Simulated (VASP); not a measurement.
# Shielding tensors and field gradients of Si, part 3 of 4

What are the shielding tensors of Si? The cell has space group Fd-3m. The start is a computed cell from the Materials Project.

VASP 6.6.1, plane waves and PAW; the level of theory is named at each step.

So far. Step 2 (Ground state): The cell has a gap of 0.586 eV on this mesh.

## 4. Atoms moved

Level of this step: chemical shifts by linear response (GIPAW), PBE; plane waves and PAW (Si) (VASP).

The atoms are moved at random, which breaks the symmetry and shows how shieldings follow the geometry.

Contents of INCAR:

```
SYSTEM = Si
PREC = Accurate
ENCUT = 350
EDIFF = 1E-09
NELM = 100
ISMEAR = 0
SIGMA = 0.01
LREAL = .FALSE.
ALGO = Normal
GGA = PE
NBANDS = 10
LWAVE = .FALSE.
LCHARG = .FALSE.
KPAR = 2
LCHIMAG = .TRUE.
LEFG = .TRUE.
DQ = 0.001
ICHIBARE = 1
LNMR_SYM_RED = .TRUE.
```

Contents of POSCAR:

```
Si
1.0
    0.0000000000      2.7218511865      2.7218511865
    2.7218511865      0.0000000000      2.7218511865
    2.7218511865      2.7218511865      0.0000000000
Si
2
Direct
    0.5053960000      0.5065980000      0.4890360000
    0.7447980000      0.7513980000      0.7512880000
```

Contents of KPOINTS:

```
Automatic mesh
0
Gamma
9 9 9
0 0 0
```

The projector-augmented-wave data sets are Si (PBE family, release 64).

Started as:

```console
mpirun -np 2 vasp_std
```

Output:

```text
[... set-up lines as in an earlier step ...]
 entering main loop
       N       E                     dE             d eps       ncg     rms          rms(c)
DAV:   1     0.428286295590E+01    0.42829E+01   -0.26841E+03  7372   0.472E+02
DAV:   2    -0.106369892670E+02   -0.14920E+02   -0.14329E+02 10210   0.761E+01
DAV:   3    -0.110030089044E+02   -0.36602E+00   -0.36552E+00  9018   0.110E+01
DAV:   4    -0.110055256592E+02   -0.25168E-02   -0.25165E-02  9078   0.114E+00
DAV:   5    -0.110055460049E+02   -0.20346E-04   -0.20345E-04  9066   0.873E-02    0.486E+00
DAV:   6    -0.108834002942E+02    0.12215E+00   -0.73166E-02  8208   0.118E+00    0.297E+00
DAV:   7    -0.108275132447E+02    0.55887E-01   -0.14004E-01  8282   0.176E+00    0.182E-01
DAV:   8    -0.108286911464E+02   -0.11779E-02   -0.50546E-03  8136   0.417E-01    0.812E-02
DAV:   9    -0.108288891717E+02   -0.19803E-03   -0.19171E-04  9298   0.888E-02    0.577E-02
DAV:  10    -0.108289140117E+02   -0.24840E-04   -0.23036E-05  8254   0.291E-02    0.509E-03
DAV:  11    -0.108289146548E+02   -0.64310E-06   -0.17226E-06  9168   0.743E-03    0.302E-03
DAV:  12    -0.108289148928E+02   -0.23800E-06   -0.38680E-07  7984   0.408E-03    0.803E-04
DAV:  13    -0.108289148937E+02   -0.84526E-09   -0.63665E-09 10758   0.488E-04
ion   1
     0.0000000     0.4076754    -0.1831772    -0.0126210    -0.0489895    -0.0023064
     0.0000353     0.4076754    -0.1831772    -0.0126210    -0.0489895    -0.0023064
     0.0000487     0.4076754    -0.1831772    -0.0126210    -0.0489895    -0.0023064
     0.0000670     0.4076754    -0.1831772    -0.0126210    -0.0489895    -0.0023064
     0.0000923     0.4076754    -0.1831772    -0.0126210    -0.0489895    -0.0023064

     0.0000000     3.8717984    -1.7441882    -0.1312442    -0.4874100    -0.0239956
     0.0000353     3.8717921    -1.7441854    -0.1312440    -0.4874092    -0.0239955
     0.0000487     3.8717881    -1.7441836    -0.1312439    -0.4874087    -0.0239955
     0.0000670     3.8717816    -1.7441806    -0.1312436    -0.4874079    -0.0239955
     0.0000923     3.8717707    -1.7441757    -0.1312433    -0.4874065    -0.0239954

ion   2
     0.0000000     0.4076754    -0.1831772    -0.0126210    -0.0489895    -0.0023064
     0.0000353     0.4076754    -0.1831772    -0.0126210    -0.0489895    -0.0023064
     0.0000487     0.4076754    -0.1831772    -0.0126210    -0.0489895    -0.0023064
     0.0000670     0.4076754    -0.1831772    -0.0126210    -0.0489895    -0.0023064
     0.0000923     0.4076754    -0.1831772    -0.0126210    -0.0489895    -0.0023064

     0.0000000     3.8717984    -1.7441882    -0.1312442    -0.4874100    -0.0239956
     0.0000353     3.8717921    -1.7441854    -0.1312440    -0.4874092    -0.0239955
     0.0000487     3.8717881    -1.7441836    -0.1312439    -0.4874087    -0.0239955
     0.0000670     3.8717816    -1.7441806    -0.1312436    -0.4874079    -0.0239955
     0.0000923     3.8717707    -1.7441757    -0.1312433    -0.4874065    -0.0239954

   1 F= -.10828915E+02 E0= -.10828915E+02  d E =-.497068E-68
DAV:   1     0.570410797303E+01    0.57041E+01    0.00000E+00     0   0.000E+00
DAV:   2     0.570410797303E+01    0.00000E+00    0.00000E+00     0   0.000E+00
BDIR= 1  IDIR= 2  IQ= -1
DAV:   1     0.114159973140E+02    0.11416E+02   -0.10566E-02  8242   0.308E-01
DAV:   2     0.114159798697E+02   -0.17444E-04   -0.17444E-04  8062   0.782E-02
DAV:   3     0.114159797739E+02   -0.95803E-07   -0.95803E-07  9846   0.799E-03
DAV:   4     0.114159797734E+02   -0.48835E-09   -0.48847E-09  8468   0.406E-04
       N       E                     dE             d eps       ncg     rms
RMM:   1    -0.281769499874E+02   -0.28177E+02   -0.10340E+02 17050   0.221E+01
RMM:   2    -0.288879732566E+02   -0.71102E+00   -0.81314E-01 17272   0.379E+00
RMM:   3    -0.289136363414E+02   -0.25663E-01   -0.35623E-02 17407   0.645E-01
RMM:   4    -0.289149163604E+02   -0.12800E-02   -0.25511E-03 17444   0.150E-01
RMM:   5    -0.289149990945E+02   -0.82734E-04   -0.11547E-04 17481   0.300E-02
RMM:   6    -0.289150045663E+02   -0.54719E-05   -0.13180E-05 17457   0.759E-03
RMM:   7    -0.289150049894E+02   -0.42303E-06   -0.51131E-07 17387   0.164E-03
RMM:   8    -0.289150050183E+02   -0.28965E-07   -0.69657E-08 16486   0.431E-04
RMM:   9    -0.289150050207E+02   -0.23845E-08   -0.34712E-09 14483   0.107E-04
RMM:  10    -0.289150050209E+02   -0.20915E-09   -0.41402E-10 13476   0.456E-05
BDIR= 1  IDIR= 2  IQ=  0
DAV:   1     0.114082061848E+02    0.11408E+02   -0.63797E-10  7608   0.180E-04
DAV:   2     0.114082061848E+02    0.49205E-12   -0.19127E-11  4264   0.306E-05
       N       E                     dE             d eps       ncg     rms
RMM:   1    -0.281617399791E+02   -0.28162E+02   -0.10330E+02 17058   0.221E+01
RMM:   2    -0.288767582092E+02   -0.71502E+00   -0.81571E-01 17256   0.379E+00
RMM:   3    -0.289025349681E+02   -0.25777E-01   -0.35810E-02 17403   0.646E-01
RMM:   4    -0.289038198796E+02   -0.12849E-02   -0.25554E-03 17480   0.150E-01
RMM:   5    -0.289039025931E+02   -0.82714E-04   -0.11516E-04 17535   0.300E-02
RMM:   6    -0.289039080614E+02   -0.54682E-05   -0.13217E-05 17547   0.761E-03
RMM:   7    -0.289039084801E+02   -0.41871E-06   -0.50916E-07 17476   0.164E-03
RMM:   8    -0.289039085090E+02   -0.28897E-07   -0.69338E-08 16594   0.432E-04
RMM:   9    -0.289039085113E+02   -0.23740E-08   -0.33876E-09 14611   0.107E-04
RMM:  10    -0.289039085115E+02   -0.20728E-09   -0.40979E-10 13627   0.456E-05
BDIR= 1  IDIR= 2  IQ=  1
DAV:   1     0.114004240497E+02    0.11400E+02   -0.10558E-02  8230   0.308E-01
DAV:   2     0.114004065776E+02   -0.17472E-04   -0.17472E-04  8070   0.782E-02
DAV:   3     0.114004064821E+02   -0.95440E-07   -0.95439E-07  9824   0.796E-03
DAV:   4     0.114004064817E+02   -0.49002E-09   -0.48717E-09  8512   0.405E-04
       N       E                     dE             d eps       ncg     rms
RMM:   1    -0.281383002849E+02   -0.28138E+02   -0.10312E+02 17054   0.221E+01
RMM:   2    -0.288640822211E+02   -0.72578E+00   -0.82102E-01 17259   0.381E+00
RMM:   3    -0.288900339705E+02   -0.25952E-01   -0.36092E-02 17400   0.649E-01
RMM:   4    -0.288913300518E+02   -0.12961E-02   -0.25838E-03 17454   0.150E-01
RMM:   5    -0.288914124709E+02   -0.82419E-04   -0.11417E-04 17465   0.301E-02
RMM:   6    -0.288914179042E+02   -0.54333E-05   -0.13142E-05 17475   0.764E-03
RMM:   7    -0.288914183212E+02   -0.41704E-06   -0.50682E-07 17373   0.165E-03
RMM:   8    -0.288914183499E+02   -0.28727E-07   -0.68595E-08 16499   0.434E-04
RMM:   9    -0.288914183523E+02   -0.24084E-08   -0.33870E-09 14498   0.108E-04
RMM:  10    -0.288914183526E+02   -0.21059E-09   -0.42307E-10 13528   0.461E-05
[...]
RLQ:   3    -0.311982693250E-01   -0.90454E-04   -0.11189E-04 16302   0.345E-02
RLQ:   4    -0.312024772810E-01   -0.42080E-05   -0.12259E-05 16692   0.554E-03
RLQ:   5    -0.312027512252E-01   -0.27394E-06   -0.37274E-07 16488   0.129E-03
RLQ:   6    -0.312027678753E-01   -0.16650E-07   -0.38626E-08 15174   0.301E-04
RLQ:   7    -0.312027692964E-01   -0.14210E-08   -0.30957E-09 13226   0.876E-05
RLQ:   8    -0.312027693908E-01   -0.94452E-10   -0.14937E-10 11992   0.381E-05
BDIR= 3  IDIR= 1  IQ= -1
DAV:   1     0.114159844713E+02    0.11416E+02   -0.10567E-02  8216   0.308E-01
DAV:   2     0.114159670070E+02   -0.17464E-04   -0.17464E-04  8052   0.782E-02
DAV:   3     0.114159669110E+02   -0.95911E-07   -0.95911E-07  9868   0.799E-03
DAV:   4     0.114159669106E+02   -0.47251E-09   -0.47904E-09  8500   0.401E-04
       N       E                     dE             d eps       ncg     rms
RMM:   1    -0.281212342361E+02   -0.28121E+02   -0.10284E+02 17062   0.221E+01
RMM:   2    -0.288610816468E+02   -0.73985E+00   -0.86964E-01 17335   0.384E+00
RMM:   3    -0.288871585855E+02   -0.26077E-01   -0.37132E-02 17456   0.653E-01
RMM:   4    -0.288884188706E+02   -0.12603E-02   -0.24184E-03 17456   0.150E-01
RMM:   5    -0.288884951446E+02   -0.76274E-04   -0.11075E-04 17455   0.301E-02
RMM:   6    -0.288884999868E+02   -0.48422E-05   -0.11396E-05 17468   0.752E-03
RMM:   7    -0.288885003479E+02   -0.36113E-06   -0.44997E-07 17355   0.164E-03
RMM:   8    -0.288885003715E+02   -0.23610E-07   -0.51591E-08 16464   0.423E-04
RMM:   9    -0.288885003737E+02   -0.22109E-08   -0.31128E-09 14490   0.110E-04
RMM:  10    -0.288885003739E+02   -0.18143E-09   -0.37819E-10 13540   0.462E-05
BDIR= 3  IDIR= 1  IQ=  0
DAV:   1     0.114082061848E+02    0.11408E+02   -0.63800E-10  7608   0.180E-04
DAV:   2     0.114082061848E+02   -0.13678E-10   -0.19120E-11  4264   0.306E-05
       N       E                     dE             d eps       ncg     rms
RMM:   1    -0.281370804459E+02   -0.28137E+02   -0.10296E+02 17064   0.221E+01
RMM:   2    -0.288761650622E+02   -0.73908E+00   -0.86936E-01 17315   0.383E+00
RMM:   3    -0.289022611134E+02   -0.26096E-01   -0.37245E-02 17465   0.652E-01
RMM:   4    -0.289035181542E+02   -0.12570E-02   -0.23765E-03 17511   0.150E-01
RMM:   5    -0.289035954330E+02   -0.77279E-04   -0.11435E-04 17540   0.302E-02
RMM:   6    -0.289036003476E+02   -0.49146E-05   -0.11451E-05 17546   0.753E-03
RMM:   7    -0.289036007131E+02   -0.36548E-06   -0.46096E-07 17460   0.164E-03
RMM:   8    -0.289036007376E+02   -0.24458E-07   -0.54801E-08 16573   0.424E-04
RMM:   9    -0.289036007397E+02   -0.21531E-08   -0.29798E-09 14607   0.109E-04
RMM:  10    -0.289036007399E+02   -0.16538E-09   -0.33280E-10 13668   0.456E-05
BDIR= 3  IDIR= 1  IQ=  1
DAV:   1     0.114004369159E+02    0.11400E+02   -0.10559E-02  8222   0.308E-01
DAV:   2     0.114004194292E+02   -0.17487E-04   -0.17487E-04  8072   0.782E-02
DAV:   3     0.114004193343E+02   -0.94918E-07   -0.94932E-07  9792   0.793E-03
DAV:   4     0.114004193338E+02   -0.51670E-09   -0.50089E-09  8542   0.411E-04
       N       E                     dE             d eps       ncg     rms
RMM:   1    -0.281579654742E+02   -0.28158E+02   -0.10312E+02 17068   0.221E+01
RMM:   2    -0.288899996718E+02   -0.73203E+00   -0.86501E-01 17336   0.382E+00
RMM:   3    -0.289159711589E+02   -0.25971E-01   -0.37095E-02 17442   0.650E-01
RMM:   4    -0.289172214463E+02   -0.12503E-02   -0.23417E-03 17461   0.149E-01
RMM:   5    -0.289173012147E+02   -0.79768E-04   -0.11544E-04 17464   0.302E-02
RMM:   6    -0.289173064539E+02   -0.52392E-05   -0.12885E-05 17446   0.759E-03
RMM:   7    -0.289173068215E+02   -0.36766E-06   -0.45582E-07 17354   0.163E-03
RMM:   8    -0.289173068454E+02   -0.23873E-07   -0.52194E-08 16455   0.422E-04
RMM:   9    -0.289173068475E+02   -0.21470E-08   -0.30805E-09 14480   0.108E-04
RMM:  10    -0.289173068477E+02   -0.16534E-09   -0.32824E-10 13513   0.454E-05
BDIR= 3  IDIR= 2  IQ= -1
DAV:   1     0.114159973140E+02    0.11416E+02   -0.10566E-02  8242   0.308E-01
DAV:   2     0.114159798697E+02   -0.17444E-04   -0.17444E-04  8062   0.782E-02
DAV:   3     0.114159797739E+02   -0.95795E-07   -0.95803E-07  9846   0.799E-03
DAV:   4     0.114159797734E+02   -0.47769E-09   -0.48846E-09  8468   0.406E-04
       N       E                     dE             d eps       ncg     rms
RMM:   1    -0.281185679738E+02   -0.28119E+02   -0.10281E+02 17057   0.221E+01
RMM:   2    -0.288674976886E+02   -0.74893E+00   -0.86208E-01 17327   0.384E+00
RMM:   3    -0.288945094655E+02   -0.27012E-01   -0.38411E-02 17445   0.655E-01
RMM:   4    -0.288958547131E+02   -0.13452E-02   -0.26105E-03 17459   0.151E-01
RMM:   5    -0.288959339933E+02   -0.79280E-04   -0.11125E-04 17472   0.304E-02
RMM:   6    -0.288959396366E+02   -0.56433E-05   -0.13473E-05 17472   0.772E-03
RMM:   7    -0.288959400846E+02   -0.44793E-06   -0.60009E-07 17363   0.170E-03
RMM:   8    -0.288959401192E+02   -0.34603E-07   -0.79128E-08 16481   0.444E-04
RMM:   9    -0.288959401220E+02   -0.28772E-08   -0.38490E-09 14505   0.113E-04
RMM:  10    -0.288959401223E+02   -0.23442E-09   -0.53029E-10 13544   0.471E-05
BDIR= 3  IDIR= 2  IQ=  0
DAV:   1     0.114082061848E+02    0.11408E+02   -0.63802E-10  7608   0.180E-04
DAV:   2     0.114082061848E+02   -0.54730E-11   -0.19094E-11  4264   0.306E-05
       N       E                     dE             d eps       ncg     rms
RMM:   1    -0.281373027844E+02   -0.28137E+02   -0.10298E+02 17059   0.221E+01
RMM:   2    -0.288754160611E+02   -0.73811E+00   -0.85646E-01 17304   0.383E+00
RMM:   3    -0.289022337727E+02   -0.26818E-01   -0.38182E-02 17457   0.652E-01
RMM:   4    -0.289035704365E+02   -0.13367E-02   -0.25876E-03 17497   0.151E-01
RMM:   5    -0.289036499966E+02   -0.79560E-04   -0.11215E-04 17533   0.302E-02
RMM:   6    -0.289036556758E+02   -0.56792E-05   -0.13659E-05 17554   0.771E-03
RMM:   7    -0.289036561247E+02   -0.44893E-06   -0.60437E-07 17462   0.169E-03
RMM:   8    -0.289036561595E+02   -0.34794E-07   -0.79612E-08 16569   0.440E-04
RMM:   9    -0.289036561624E+02   -0.28784E-08   -0.38855E-09 14612   0.113E-04
RMM:  10    -0.289036561626E+02   -0.23311E-09   -0.51954E-10 13666   0.469E-05
BDIR= 3  IDIR= 2  IQ=  1
DAV:   1     0.114004240497E+02    0.11400E+02   -0.10558E-02  8230   0.308E-01
DAV:   2     0.114004065776E+02   -0.17472E-04   -0.17472E-04  8070   0.782E-02
DAV:   3     0.114004064821E+02   -0.95453E-07   -0.95439E-07  9824   0.796E-03
DAV:   4     0.114004064817E+02   -0.48569E-09   -0.48718E-09  8512   0.405E-04
       N       E                     dE             d eps       ncg     rms
RMM:   1    -0.281393071521E+02   -0.28139E+02   -0.10298E+02 17061   0.221E+01
RMM:   2    -0.288820117911E+02   -0.74270E+00   -0.86290E-01 17323   0.383E+00
RMM:   3    -0.289085681189E+02   -0.26556E-01   -0.38192E-02 17437   0.652E-01
RMM:   4    -0.289098921822E+02   -0.13241E-02   -0.25379E-03 17465   0.151E-01
RMM:   5    -0.289099726087E+02   -0.80427E-04   -0.11577E-04 17461   0.304E-02
RMM:   6    -0.289099783287E+02   -0.57199E-05   -0.13625E-05 17484   0.770E-03
RMM:   7    -0.289099787755E+02   -0.44686E-06   -0.60553E-07 17345   0.169E-03
RMM:   8    -0.289099788110E+02   -0.35469E-07   -0.82027E-08 16443   0.441E-04
RMM:   9    -0.289099788140E+02   -0.29962E-08   -0.40060E-09 14461   0.113E-04
RMM:  10    -0.289099788142E+02   -0.23721E-09   -0.48001E-10 13515   0.472E-05
       N       E                     dE             d eps       ncg     rms
RLQ:   1    -0.298574888686E-01   -0.29857E-01   -0.37492E-02 10881   0.105E+00
RLQ:   2    -0.311147508879E-01   -0.12573E-02   -0.44947E-03 16545   0.182E-01
RLQ:   3    -0.312043892841E-01   -0.89638E-04   -0.10915E-04 16256   0.342E-02
RLQ:   4    -0.312083442211E-01   -0.39549E-05   -0.11453E-05 16603   0.532E-03
RLQ:   5    -0.312086049252E-01   -0.26070E-06   -0.36303E-07 16451   0.126E-03
RLQ:   6    -0.312086212784E-01   -0.16353E-07   -0.36748E-08 15070   0.295E-04
RLQ:   7    -0.312086226762E-01   -0.13977E-08   -0.30432E-09 13120   0.874E-05
RLQ:   8    -0.312086227704E-01   -0.94200E-10   -0.16252E-10 11938   0.380E-05
```

It took 5.2 min on 2 MPI ranks of Intel Xeon 6975P-C (Granite Rapids), shared host; peak memory 0.96 GiB; 10 min of CPU time.

OUTCAR, selected parts (step 4):

```text
 Subroutine GETGRP returns: Found  2 space group operations
 (whereof  1 operations were pure point group operations)

The static configuration has the point symmetry C_1 .
 The point group associated with its full space group is S_2 .

 Found    365 irreducible k-points:

   k-points           NKPTS =    365   k-points in BZ     NKDIM =    365   number of bands    NBANDS=     10

   NELECT =       8.0000    total number of electrons

  Total        0.3305263      0.3362189      0.3065145      0.4157285     -0.1890467     -0.0606811
  in kB       13.1308704     13.3570213     12.1769497     16.5157109     -7.5102858     -2.4106867
  external PRESSURE =      12.8882805 kB  Pullay stress =       0.0000000 kB

 POSITION                                       TOTAL-FORCE (eV/Angst)
 -----------------------------------------------------------------------------------
      2.70997      2.70670      2.75450         0.264535      0.089538     -0.578720
      4.09009      4.07212      4.07242        -0.264535     -0.089538      0.578720
 -----------------------------------------------------------------------------------
    total drift:                                0.000001     -0.000000      0.000000

 Electric field gradients after diagonalization (V/A^2)
 (convention: |V_zz| > |V_xx| > |V_yy|)
----------------------------------------------------------------------
 ion       V_xx      V_yy      V_zz     asymmetry (V_yy - V_xx)/ V_zz
----------------------------------------------------------------------
   1       4.304     0.514    -4.818       0.787
   2       4.304     0.514    -4.818       0.787
----------------------------------------------------------------------

  ORBITAL MAGNETIC SUSCEPTIBILITY, excluding core contribution
 -------------------------------------------------------------
  Approximate magnetic susceptibility, pGv (10^-6 cm^3/mole)
     1        -95.040006          1.417755         -0.073297
     2          1.403263        -95.072216         -0.607630
     3         -0.068264         -0.627551        -94.891774
 -------------------------------------------------------------
  Approximate magnetic susceptibility, vGv (10^-6 cm^3/mole)
     1        -78.745119          1.292766         -0.059223
     2          1.280532        -78.770121         -0.553902
     3         -0.055053         -0.570800        -78.628878

  BDIR labels direction of applied magnetic field (i.e. B0)
  For BDIR==1, B0 along x-axis, etc.
  Induced field listed along cartesian directions for each BDIR
 ------------------------------------------------------------------------------------------
                 EXCLUDING G=0 CONTRIBUTION              INCLUDING G=0 CONTRIBUTION
 ------------------------------------------------------------------------------------------
  ion  BDIR            X           Y           Z                X           Y           Z
          (   iso_shield        span        skew ) (   iso_shield        span        skew )
 ------------------------------------------------------------------------------------------
    1     1     375.0366      5.0166     -0.5839         409.4497      4.5275     -0.5586
          2       5.0312    375.1071     -2.2678           4.5471    409.5314     -2.0582
          3      -0.5757     -2.2330    374.7460          -0.5522     -2.0166    409.1080
          (     374.9632     11.0285      0.1630 ) (     409.3630      9.9634      0.1839 )

    2     1     375.0366      5.0166     -0.5839         409.4497      4.5275     -0.5586
          2       5.0312    375.1071     -2.2678           4.5471    409.5314     -2.0582
          3      -0.5757     -2.2330    374.7460          -0.5522     -2.0166    409.1080
          (     374.9632     11.0285      0.1630 ) (     409.3630      9.9634      0.1839 )
 ------------------------------------------------------------------------------------------

[... 5 parts as in an earlier step ...]

[... 3 further parts left out ...]
```

The atoms bear forces, and field gradients depend strongly on their positions.

This step gave:

- free energy (TOTEN): -10.83 eV
- Fermi energy: 6.096 eV
- pressure: 1.289 GPa
- gap on the k-mesh: 0.3507 eV
- least direct gap on the k-mesh: 2.212 eV

Valence and core; the G = 0 term is that of a spherical sample. NMR shielding, by row:

```tsv
atom	isotropic shielding (ppm)	span (ppm)	skew	isotropic shielding without the G = 0 term (ppm)
Si1	409.4	9.963	0.1839	375
Si2	409.4	9.963	0.1839	375
```

Ordered as |Vzz| ≥ |Vxx| ≥ |Vyy|, the program's way. Electric field gradients, by row:

```tsv
atom	Vxx (V/Å²)	Vyy (V/Å²)	Vzz (V/Å²)	asymmetry
Si1	4.304	0.514	-4.818	0.787
Si2	4.304	0.514	-4.818	0.787
```

Against the first shielding run the largest change is +0.6 ppm, on Si1.

(Continued in part 4 of 4.)

[Lines on the potential files, build, host, timing and source positions are cut from VASP's logs without a mark.]

[Logs are printed without paths, hosts, clocks, repeated set-up lines and the standing remarks that a program may print on its own settings, such as how far it seeks lower states.]

[Hosts, paths, dates, database ids (printed as entryN), source tags and the programs' standing remarks are cut or masked in the printed files.]
